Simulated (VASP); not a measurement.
Given:

```
CELL_PARAMETERS angstrom
      1.77223    -3.06950     0.00000
      1.77223     3.06950     0.00000
      0.00000     0.00000     6.58297
ATOMIC_POSITIONS crystal
  Te 0.00000 0.33300 0.66667
  Te 0.66700 0.66700 0.00000
  Te 0.33300 0.00000 0.33333
```

Level of theory: PBE GGA, VASP's PBE PAW potentials (set 64) (plane waves; VASP). Run with 500 eV cut-off, 10×10×5 Γ-centred mesh, first-order Methfessel-Paxton smearing of 0.10 eV, potentials Te.

**Question.** The ions, cell shape and volume at an external pressure of 20.0 GPa are relaxed. Predict the relaxed structure.

**Answer.** 
```
CELL_PARAMETERS angstrom
      1.77920    -3.08151    -0.00018
      1.77920     3.08151     0.00018
      0.00000     0.00039     6.55547
ATOMIC_POSITIONS crystal
  Te 0.00000 0.33317 0.66667
  Te 0.66683 0.66683 0.00000
  Te 0.33317 0.00000 0.33333
```
Space group R-3m (166), at a tolerance of 0.03 Å.

**Question.** How do energy and volume change from the first to the last step?

**Answer.** The energy (σ→0) changes by -11.0 meV/atom and the volume by +0.4 %, in 5 ionic steps.

```json
[
 {"step": "1", "E(σ→0) (eV)": "-7.8688", "max force (eV/Å)": "0.004", "pressure (GPa)": "20.17", "volume (Å³)": "71.62"},
 {"step": "2", "E(σ→0) (eV)": "-7.9022", "max force (eV/Å)": "0.003", "pressure (GPa)": "19.78", "volume (Å³)": "71.89"},
 {"step": "3", "E(σ→0) (eV)": "-7.8974", "max force (eV/Å)": "0.004", "pressure (GPa)": "19.83", "volume (Å³)": "71.85"},
 {"step": "4", "E(σ→0) (eV)": "-7.8992", "max force (eV/Å)": "0.003", "pressure (GPa)": "19.90", "volume (Å³)": "71.86"},
 {"step": "5", "E(σ→0) (eV)": "-7.9019", "max force (eV/Å)": "0.002", "pressure (GPa)": "20.00", "volume (Å³)": "71.88"}
]
```

This is elemental Te, first built as the trigonal chain structure. In the cell given here the chains are already gone: the atoms form a rhombohedral lattice, stretched along the threefold axis relative to simple cubic. The β-Po-type phase known for Te under pressure is instead compressed along that axis, so this result isn't to be taken for the stable phase. This run relaxes the cell under an external pressure of 20 GPa. The start is almost exactly rhombohedral, with near-zero forces, so distortions that lower this symmetry can be missed.
